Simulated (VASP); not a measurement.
Consider the following.

```xyz
4
Lattice="1.4317 0.8266 5.9578 -1.4317 0.8266 5.9578 0.0000 -1.6532 5.9578" Properties=species:S:1:pos:R:3 pbc="T T T"
Co    -0.0268     0.0514     8.8079
Pd    -0.0404    -0.1108     0.2371
O      0.0740    -0.0028    15.7649
O     -0.0069     0.0623     2.0001
```

Computed with PBE GGA, VASP's PBE PAW potentials (set 64) (plane waves; VASP 6.6.1). Settings: 400 eV cut-off, 6×6×6 Γ-centred mesh, Fermi-Dirac smearing of 0.14 eV, potentials Co Pd O.

At this cut-off the stress carries a Pulay error, which pulls relaxed volumes low. The run has a spin-polarised start. Other spin orders were not tried in this run.

Q: Estimate the cell moment, energy per atom (σ→0), pressure, largest force.

A: 
```yaml
cell_moment: 0.00 μB
energy per atom (σ→0): -6.150 eV/atom
pressure: 8.60 GPa
largest_force: 6.418 eV/Å
```

Total energies compare only between runs with the same potentials, cut-off and functional.

The structure comes from a computed database's CoPdO2 entry; how it stands against other phases isn't given here. The cell was not relaxed at this level, atoms are displaced from their ideal sites. The k-mesh is coarse (spacing up to 0.43 per Å, 2π included), so the numbers may not be converged in it.
